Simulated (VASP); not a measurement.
Calculation: vdW-DF2, VASP's PBE PAW potentials (set 64) (plane waves; VASP 6.6.1).

Input for VASP

POSCAR:
```
TiN
1
    0.0000000000     2.1189114868     2.1189114868
    2.1189114868     0.0000000000     2.1189114868
    2.1189114868     2.1189114868     0.0000000000
Ti N
1 1
Direct
  0.0000000000   0.0000000000   0.0000000000
  0.5000000000   0.5000000000   0.5000000000
```

**KPOINTS**
```
Regular mesh
0
Gamma
 14 14 14
```

**INCAR**
```
# general
SYSTEM   = TiN
PREC     = Accurate
ENCUT    = 520   # plane-wave cut-off (eV)
LREAL    = .False.   # projection in real space or not
LASPH    = .True.

# electronic loop
EDIFF    = 1E-7
NELM     = 100
ALGO     = Normal   # blocked Davidson
LMAXMIX  = 4   # l cut-off of mixed one-centre charges

# smearing
ISMEAR   = 1
SIGMA    = 0.1

# functional
GGA      = ML
LUSE_VDW = .True.
AGGAC    = 0.0
ZAB_VDW  = -1.8867

# ions
ISIF     = 2

# output
LWAVE    = .False.
LCHARG   = .False.
```

POTCAR, in this order: Ti_sv N (PBE.64 set). Program: vasp_std.

Problem. Predict the energy per atom (σ→0), pressure, band gap (on the k-mesh).

Solution. 
```json
{
  "energy per atom (σ→0)": "-694.2 kJ/mol of atoms",
  "band gap (on the k-mesh)": "none (metal, semimetal or under 0.01 eV)",
  "pressure": "17.33 GPa"
}
```

OSZICAR:
```
...
DAV:  11    -0.143907729623E+02    0.11075E-02   -0.52325E-03  3212   0.651E-01    0.428E-02
DAV:  12    -0.143908197743E+02   -0.46812E-04   -0.31248E-04  2932   0.198E-01    0.688E-02
DAV:  13    -0.143908132234E+02    0.65508E-05   -0.89907E-04  3088   0.437E-01    0.710E-02
DAV:  14    -0.143907617338E+02    0.51490E-04   -0.16479E-04  3064   0.195E-01    0.902E-03
DAV:  15    -0.143907631036E+02   -0.13697E-05   -0.61727E-06  3112   0.284E-02    0.278E-03
DAV:  16    -0.143907645785E+02   -0.14750E-05   -0.76853E-07  2852   0.948E-03    0.274E-03
DAV:  17    -0.143907645072E+02    0.71378E-07   -0.49104E-07  2780   0.106E-02
   1 F= -.14390765E+02 E0= -.14390696E+02  d E =-.206677E-03
```

The compound is TiN in the rock salt structure. This cell is one point of a volume scan, at 0.94 of the reference volume. The electron count is odd and the run is not spin-polarised, which forces a metal.
